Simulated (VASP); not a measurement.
Level of theory: PBE GGA, VASP's PBE PAW potentials (set 64) (plane waves; VASP).

Input for VASP

KPOINTS:
```
K-points
0
gamma
8 8 1
0 0 0
```

### INCAR
```
SYSTEM = Pd(210) slab
PREC = Normal; ENCUT = 400; LREAL = .FALSE.
LASPH = .TRUE.
EDIFF = 1E-6; NELM = 100; NELMIN = 4
ALGO = Normal; LMAXMIX = 4
ISMEAR = 1; SIGMA = 0.1
GGA = PE
LWAVE = .FALSE.; LCHARG = .FALSE.; LORBIT = 11
LVHAR = .TRUE.
DIPOL = 0.5 0.5 0.5
LDIPOL = .TRUE.; IDIPOL = 3
```

File POSCAR:
```
Pd(210) slab
1
    4.8293196743     0.0000000000     0.0000000000
    3.2195464495     3.5995621054     0.0000000000
    0.0000000000     0.0000000000    25.7853510135
Pd
12
Direct
  0.3453230342   0.3453230342   0.3174092461
  0.6497688582   0.6497688582   0.3457243439
  0.9550946294   0.9550946294   0.3785578139
  0.2511159719   0.2511159719   0.4159272463
  0.5501315328   0.5501315328   0.4486747782
  0.8507525025   0.8507525025   0.4830301679
  0.1492474975   0.1492474975   0.5169698321
  0.4498684672   0.4498684672   0.5513252218
  0.7488840281   0.7488840281   0.5840727537
  0.0449053706   0.0449053706   0.6214421861
  0.3502311418   0.3502311418   0.6542756561
  0.6546769658   0.6546769658   0.6825907539
```

POTCAR, in this order: Pd (PBE.64 set). Program: vasp_std. Read from the step before: WAVECAR.

Output of the run:

File OUTCAR:
```
 ion  position               nearest neighbor table
   1  0.345  0.345  0.317-   4 2.67   3 2.70   3 2.70   2 2.72   2 2.72   2 2.78
   2  0.650  0.650  0.346-   1 2.72   1 2.72   3 2.75   3 2.75   1 2.78   5 2.80   4 2.82   4 2.82
                             3 2.82
   3  0.955  0.955  0.379-   1 2.70   1 2.70   2 2.75   2 2.75   4 2.78   5 2.80   5 2.80   2 2.82
                             4 2.84   4 2.84   6 2.85
   4  0.251  0.251  0.416-   1 2.67   7 2.76   6 2.77   6 2.77   5 2.77   5 2.78   5 2.78   3 2.78
                             2 2.82   2 2.82   3 2.84   3 2.84
   5  0.550  0.550  0.449-   4 2.77   4 2.78   4 2.78   7 2.78   7 2.78   6 2.79   6 2.79   8 2.79
                             6 2.79   2 2.80   3 2.80   3 2.80
   6  0.851  0.851  0.483-   9 2.76   4 2.77   4 2.77   7 2.77   8 2.78   8 2.78   5 2.79   5 2.79
                             7 2.79   7 2.79   5 2.79   3 2.85
   7  0.149  0.149  0.517-   4 2.76   9 2.77   9 2.77   6 2.77   5 2.78   5 2.78   8 2.79   8 2.79
                             6 2.79   6 2.79   8 2.79  10 2.85
   8  0.450  0.450  0.551-   9 2.77   9 2.78   9 2.78   6 2.78   6 2.78   7 2.79   7 2.79   5 2.79
                             7 2.79  11 2.80  10 2.80  10 2.80
   9  0.749  0.749  0.584-  12 2.67   6 2.76   7 2.77   7 2.77   8 2.77   8 2.78   8 2.78  10 2.78
                            11 2.82  11 2.82  10 2.84  10 2.84
  10  0.045  0.045  0.621-  12 2.70  12 2.70  11 2.75  11 2.75   9 2.78   8 2.80   8 2.80  11 2.82
                             9 2.84   9 2.84   7 2.85
  11  0.350  0.350  0.654-  12 2.72  12 2.72  10 2.75  10 2.75  12 2.78   8 2.80   9 2.82   9 2.82
                            10 2.82
  12  0.655  0.655  0.683-   9 2.67  10 2.70  10 2.70  11 2.72  11 2.72  11 2.78
  LATTYP: Found a base centered orthorhombic cell.
 ALAT       =     3.9431227708
 B/A-ratio  =     2.2360680825
 C/A-ratio  =     6.5393223879
 Subroutine PRICEL returns:
 Original cell was already a primitive cell.
 Subroutine GETGRP returns: Found  4 space group operations
The static configuration has the point symmetry C_2h.
The dynamic configuration has the point symmetry C_2h.
 Subroutine INISYM returns: Found  4 space group operations
 Subroutine IBZKPT returns following result:
 Found     21 irreducible k-points:

 Following reciprocal coordinates:
            Coordinates               Weight
  0.000000  0.000000  0.000000      1.000000
  0.125000  0.000000  0.000000      4.000000
  0.250000  0.000000  0.000000      4.000000
  0.375000 -0.000000  0.000000      4.000000
  0.500000  0.000000  0.000000      2.000000
  0.125000  0.125000  0.000000      2.000000
  0.250000  0.125000  0.000000      4.000000
  0.375000  0.125000  0.000000      4.000000
  0.500000  0.125000  0.000000      4.000000
 -0.375000  0.125000  0.000000      4.000000
 -0.250000  0.125000  0.000000      4.000000
 -0.125000  0.125000  0.000000      2.000000
  0.250000  0.250000  0.000000      2.000000
  0.375000  0.250000  0.000000      4.000000
  0.500000  0.250000  0.000000      4.000000
 -0.375000  0.250000  0.000000      4.000000
 -0.250000  0.250000  0.000000      2.000000
  0.375000  0.375000  0.000000      2.000000
  0.500000  0.375000  0.000000      4.000000
 -0.375000  0.375000  0.000000      2.000000
  0.500000  0.500000  0.000000      1.000000
   k-points           NKPTS =     21   k-points in BZ     NKDIM =     21   number of bands    NBANDS=     72
   number of dos      NEDOS =    301   number of ions     NIONS =     12
   total plane-waves  NPLWV =  72576
   dimension x,y,z NGX =    24 NGY =   24 NGZ =  126
   dimension x,y,z NGXF=    48 NGYF=   48 NGZF=  252
   ions per type =              12
   PREC   = normal    normal or accurate (medium, high low for compatibility)
   ISTART =      1    job   : 0-new  1-cont  2-samecut
   ICHARG =      0    charge: 1-file 2-atom 10-const
   ISPIN  =      1    spin polarized calculation?
   LNONCOLLINEAR =      F non collinear calculations
   LSORBIT =      F    spin-orbit coupling
   INIWAV =      1    electr: 0-lowe 1-rand  2-diag
   ENCUT  =  400.0 eV  29.40 Ry    5.42 a.u.   7.88  7.88 42.05*2*pi/ulx,y,z
   NELM   =    100;   NELMIN=  4; NELMDL=  0     # of ELM steps
   EDIFF  = 0.1E-05   stopping-criterion for ELM
...
```

File OSZICAR:
```
       N       E                     dE             d eps       ncg     rms          rms(c)
DAV:   1    -0.590563232926E+02   -0.59056E+02   -0.10172E-02  3912   0.505E-01    0.570E-01
DAV:   2    -0.592067110828E+02   -0.15039E+00   -0.72161E-01  3664   0.427E+00    0.425E+00
DAV:   3    -0.590527250248E+02    0.15399E+00   -0.52106E-01  3824   0.375E+00    0.194E-01
DAV:   4    -0.590533943962E+02   -0.66937E-03   -0.54955E-03  3120   0.348E-01    0.695E-02
DAV:   5    -0.590534468493E+02   -0.52453E-04   -0.25079E-04  3264   0.101E-01    0.282E-02
DAV:   6    -0.590534472967E+02   -0.44743E-06   -0.41822E-05  3224   0.506E-02    0.184E-02
DAV:   7    -0.590534468044E+02    0.49228E-06   -0.61962E-06  2856   0.188E-02
   1 F= -.59053447E+02 E0= -.59052935E+02  d E =-.153599E-02
```

**OUTCAR**
```
------------------------ aborting loop because EDIFF is reached ----------------------------------------
  FORCE on cell =-STRESS in cart. coord.  units (eV):
  Direction    XX          YY          ZZ          XY          YZ          ZX
  --------------------------------------------------------------------------------------
  Total       -4.7268010     -4.1174781     -0.7603816     -0.3406215     -0.0214508     -0.0479647
  in kB      -16.8954292    -14.7174717     -2.7179003     -1.2175140     -0.0766734     -0.1714447
  external PRESSURE =     -11.4436004 kB  Pullay stress =       0.0000000 kB
  volume of cell :      448.24
      direct lattice vectors                 reciprocal lattice vectors
     4.829319674  0.000000000  0.000000000     0.207068504 -0.185207713  0.000000000
     3.219546450  3.599562105  0.000000000     0.000000000  0.277811570  0.000000000
     0.000000000  0.000000000 25.785351014     0.000000000  0.000000000  0.038781710
 POSITION                                       TOTAL-FORCE (eV/Angst)
 -----------------------------------------------------------------------------------
      2.77946      1.24301      8.18451        -0.004557     -0.002038     -0.007786
      5.22990      2.33888      8.91462         0.015511      0.006937      0.009813
      7.68743      3.43792      9.76125        -0.008120     -0.003631      0.016259
      2.02120      0.90391     10.72483         0.000503      0.000225      0.001145
      4.42794      1.98023     11.56924         0.001937      0.000866      0.004192
      6.84759      3.06234     12.45510        -0.001218     -0.000545     -0.001848
      1.20127      0.53723     13.33025         0.001218      0.000545      0.001848
      3.62093      1.61933     14.21611        -0.001937     -0.000866     -0.004192
      6.02767      2.69565     15.06052        -0.000503     -0.000225     -0.001145
      0.36144      0.16164     16.02410         0.008120      0.003631     -0.016259
      2.81896      1.26068     16.87073        -0.015511     -0.006937     -0.009813
      5.26941      2.35655     17.60084         0.004557      0.002038      0.007786
 -----------------------------------------------------------------------------------
    total drift:                               -0.000000      0.000000     -0.000000
  FREE ENERGIE OF THE ION-ELECTRON SYSTEM (eV)
  ---------------------------------------------------
  free  energy   TOTEN  =       -59.0534468044 eV

  energy  without entropy=      -59.0519108106  energy(sigma->0) =      -59.05293481

 total charge

# of ion       s       p       d       tot
------------------------------------------
    1        0.424   0.238   8.571   9.232
    2        0.450   0.339   8.483   9.272
    3        0.468   0.405   8.456   9.329
    4        0.468   0.444   8.457   9.369
    5        0.467   0.435   8.456   9.358
    6        0.472   0.438   8.457   9.367
    7        0.472   0.438   8.457   9.367
    8        0.467   0.435   8.456   9.358
    9        0.468   0.444   8.457   9.369
   10        0.468   0.405   8.456   9.329
   11        0.450   0.339   8.483   9.272
   12        0.424   0.238   8.571   9.232
--------------------------------------------------
tot          5.496   4.600 101.761 111.856
```
(Selected blocks of OUTCAR.)

The cell is a thin slab with vacuum, built from Pd (fcc): (210) face.
